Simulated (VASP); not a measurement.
ReTeO (H1 sheet): single point with r2SCAN

ReTeO (H1 sheet), a slab with vacuum:

```xyz
3
Lattice="3.0826 0.0000 0.0000 -1.5413 2.6696 0.0000 0.0000 0.0000 19.1314" Properties=species:S:1:pos:R:3 pbc="T T T"
Re    0.0000    0.0000   10.0930
O     0.0000    1.7797   11.1314
Te    0.0000    1.7797    8.0000
```

- Program: VASP 6.6.1
- Task: single point
- Functional: r2SCAN
- Potentials or basis: VASP PAW PBE potentials, release 64 (Re, O, Te)
- Cutoff: 520 eV
- k mesh: 15 × 15 × 1
- Occupations: fermi-dirac, width 0.02 eV
- Spin: no spin polarisation

```json
{
 "Largest force": "0.241 eV/Å",
 "Band gap on the k mesh": "none (metal or under the smearing width)"
}
```

Forces on the atoms (eV/Å):
```
Re   0.000  0.000 -0.206
O    0.000  0.000  0.241
Te   0.000  0.000 -0.035
```

Levels at points of the mesh, in eV from the Fermi level:
```csv
k point,band 7,band 8,band 9,band 10,band 11,band 12
"(0.00, 0.00, 0.00)",-1.61,-1.61,-0.39,1.98,1.98,2.36
```

Run time: 3.7 min on 1 thread of Intel(R) Xeon(R) Platinum 8559C (Emerald Rapids) (shared host), peak memory 0.35 GiB.

Caveat: the PAW data sets were made with another functional, which shifts forces and pressure a little; an odd number of electrons without spin polarisation forces a metal; a magnetic or distorted state may lie lower. The run has no spin-orbit coupling, so splittings on Re, Te are missing.
